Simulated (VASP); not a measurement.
# Li5Os (P6/mmm) in VASP: notebook, part 2 of 2

VASP 6.6.1.

## Step 3: Relaxation of cell and atoms, PBE (species swapped into the SrCu5 type (P6/mmm, No. 191))

Contents of INCAR:

```
SYSTEM = Li5Os
PREC = Accurate ; ENCUT = 600
EDIFF = 1E-6 ; ISMEAR = 0
SIGMA = 0.1 ; LREAL = .FALSE.
LASPH = .TRUE. ; NELM = 100
ALGO = Fast ; ISIF = 3
LWAVE = .FALSE. ; LCHARG = .FALSE.
GGA = PE ; IBRION = 2
NSW = 100 ; EDIFFG = -0.01
```

Contents of KPOINTS:

```
Automatic mesh
0
G
  9 9 10
  0 0 0
```

Contents of POSCAR:

```
Li5Os
1.0
    4.7292585798      0.0000000000      0.0000000000
   -2.3646292899      4.0956580712      0.0000000000
    0.0000000000      0.0000000000      4.2434411966
Li Os
5 1
Direct
    0.0000000000      0.5000000000      0.5000000000
    0.3333333333      0.6666666667      0.0000000000
    0.6666666667      0.3333333333      0.0000000000
    0.5000000000      0.0000000000      0.5000000000
    0.5000000000      0.5000000000      0.5000000000
    0.0000000000      0.0000000000      0.0000000000
```

Potentials or basis: VASP PAW PBE potentials, release 64 (Li_sv, Os).

Command:

```sh
$ cat potpaw_PBE.64/Li_sv/POTCAR potpaw_PBE.64/Os/POTCAR > POTCAR
$ mpirun -np 1 vasp_std > vasp.out
```

OUTCAR:

```text
SYSTEM = Li5Os
   PREC = Accurate
   ENCUT = 600
   EDIFF = 1E-6
   ISMEAR = 0
   LREAL = .FALSE.
   LASPH = .TRUE.
   NELM = 100
   ISIF = 3
   GGA = PE
   IBRION = 2
   NSW = 100
   EDIFFG = -0.01

 ion  position               nearest neighbor table
   1  0.000  0.500  0.500-   5 2.36   5 2.36   4 2.36   4 2.36   2 2.52   3 2.52   2 2.52   3 2.52

   2  0.333  0.667  0.000-   1 2.52   1 2.52   4 2.52   4 2.52   5 2.52   5 2.52   6 2.73   6 2.73
                             6 2.73
   3  0.667  0.333  0.000-   1 2.52   1 2.52   4 2.52   4 2.52   5 2.52   5 2.52   6 2.73   6 2.73
                             6 2.73
   4  0.500  0.000  0.500-   1 2.36   5 2.36   5 2.36   1 2.36   2 2.52   3 2.52   3 2.52   2 2.52

   5  0.500  0.500  0.500-   1 2.36   1 2.36   4 2.36   4 2.36   2 2.52   3 2.52   3 2.52   2 2.52

   6  0.000  0.000  0.000-   2 2.73   3 2.73   3 2.73   2 2.73   3 2.73   2 2.73

  LATTYP: Found a hexagonal cell.
 ALAT       =     4.7292585798
 C/A-ratio  =     0.8972740917

  Lattice vectors:

 A1 = (   4.7292585798,   0.0000000000,   0.0000000000)
[... 254 lines left out ...]
      6      -2.2295      2.00000
      7       1.1853      2.00000
      8       1.1853      2.00000
      9       1.4815      2.00000
     10       2.2993      1.99827
     11       2.2993      1.99827
     12       2.8549      0.00000
     13       3.5219      0.00000
     14       4.4483      0.00000
[... 401 lines left out ...]
      2     -43.6977      2.00000
      3     -43.6326      2.00000
      4     -42.4732      2.00000
      5     -42.4732      2.00000
      6      -0.8456      2.00000
      7       0.6470      2.00000
      8       0.6470      2.00000
      9       1.6457      2.00000
     10       1.6732      2.00000
     11       1.6732      2.00000
     12       2.5783      0.41697
     13       2.5783      0.41696
     14       5.7690      0.00000
     15       5.7690      0.00000

 [... further k-points ...]
[... 5 lines left out ...]
  --------------------------------------------------------------------------------------
  -------------------------------------------------------------------------------------
  Total       -0.0581668     -0.0581668      0.0356161      0.0000000     -0.0000000     -0.0000000
  in kB       -1.1348247     -1.1348247      0.6948646      0.0000000     -0.0000000     -0.0000000
  external PRESSURE =      -0.5249282 kB  Pullay stress =       0.0000000 kB

 VOLUME and BASIS-vectors are now :
 -----------------------------------------------------------------------------
  energy-cutoff  :      600.00
  volume of cell :       82.12
      direct lattice vectors                 reciprocal lattice vectors
     4.726023028  0.000000000  0.000000000     0.211594399  0.122164083 -0.000000000
    -2.363011514  4.092856001 -0.000000000    -0.000000000  0.244328166  0.000000000
     0.000000000 -0.000000000  4.245554796    -0.000000000  0.000000000  0.235540477

 POSITION                                       TOTAL-FORCE (eV/Angst)
 -----------------------------------------------------------------------------------
      3.54452      2.04643      2.12278        -0.000000      0.000000     -0.000000
     -0.00000      2.72857     -0.00000         0.000000     -0.000000     -0.000000
      2.36301      1.36429     -0.00000        -0.000000      0.000000      0.000000
      2.36301     -0.00000      2.12278         0.000000     -0.000000     -0.000000
      1.18151      2.04643      2.12278        -0.000000     -0.000000     -0.000000
      4.72602      0.00000      0.00000         0.000000      0.000000     -0.000000
 -----------------------------------------------------------------------------------
    total drift:                                0.000000     -0.000000     -0.000000

  FREE ENERGIE OF THE ION-ELECTRON SYSTEM (eV)
  ---------------------------------------------------
  free  energy   TOTEN  =       -17.2360723034 eV

  energy  without entropy=      -17.2261736224  energy(sigma->0) =      -17.23112296

 reached required accuracy - stopping structural energy minimisation
```

CONTCAR:

```text
Li5Os
   1.00000000000000
     4.7260230281189735    0.0000000000000000    0.0000000000000000
    -2.3630115140594867    4.0928560012489168   -0.0000000000000000
     0.0000000000000000   -0.0000000000000000    4.2455547956752460
  Li              Os
     5     1
Direct
     1.0000000000000000    0.5000000000000000    0.5000000000000000
     0.3333333332999970    0.6666666667000030    0.0000000000000000
     0.6666666667000030    0.3333333332999970    0.0000000000000000
     0.5000000000000000    0.0000000000000000    0.5000000000000000
     0.5000000000000000    0.5000000000000000    0.5000000000000000
     1.0000000000000000    0.0000000000000000    0.0000000000000000

  0.00000000E+00  0.00000000E+00  0.00000000E+00
  0.00000000E+00  0.00000000E+00  0.00000000E+00
  0.00000000E+00  0.00000000E+00  0.00000000E+00
  0.00000000E+00  0.00000000E+00  0.00000000E+00
  0.00000000E+00  0.00000000E+00  0.00000000E+00
  0.00000000E+00  0.00000000E+00  0.00000000E+00
```

Run time: 3.6 min. Hardware: 1 thread of AMD EPYC 9R45 (Zen 5), shared host; peak memory 0.27 GiB.

What came out:

```
Free energy                            : -17.2361 eV
Relaxed volume                         : 13.69 Å³/atom
Relaxed cell                           : a = 4.726 Å, b = 4.726 Å, c = 4.246 Å, α = 90.00°, β = 90.00°, γ = 120.00°
Space group after relaxing (to 0.05 Å) : P6/mmm (No. 191)
Energy gained by relaxing              : 0.0 meV/atom
Ionic steps                            : 2
Pressure after relaxing                : -0.1 GPa
Band gap on the k mesh                 : none (metal or under the smearing width)
```

Step by step:
```tsv
step	energy change (eV)	largest force (eV/Å)	pressure (GPa)	volume (Å³)
1	0.0000	0.0000	-0.07	82.19
2	-0.0001	0.0000	-0.05	82.12
```

Final structure:
```
Li Os
1.0
     4.72602    0.00000    0.00000
    -2.36301    4.09286    0.00000
     0.00000    0.00000    4.24555
Li Os
5 1
Cartesian
  3.5445 2.0464 2.1228
  0.0000 2.7286 0.0000
  2.3630 1.3643 0.0000
  2.3630 0.0000 2.1228
  1.1815 2.0464 2.1228
  4.7260 0.0000 0.0000
```

Caveat: the cutoff is under 1.25 times the usual one of these potentials, so pressure, stress and relaxed cells hold a basis-set (Pulay) error. Spin-orbit coupling is left out, which matters for the levels of Os.
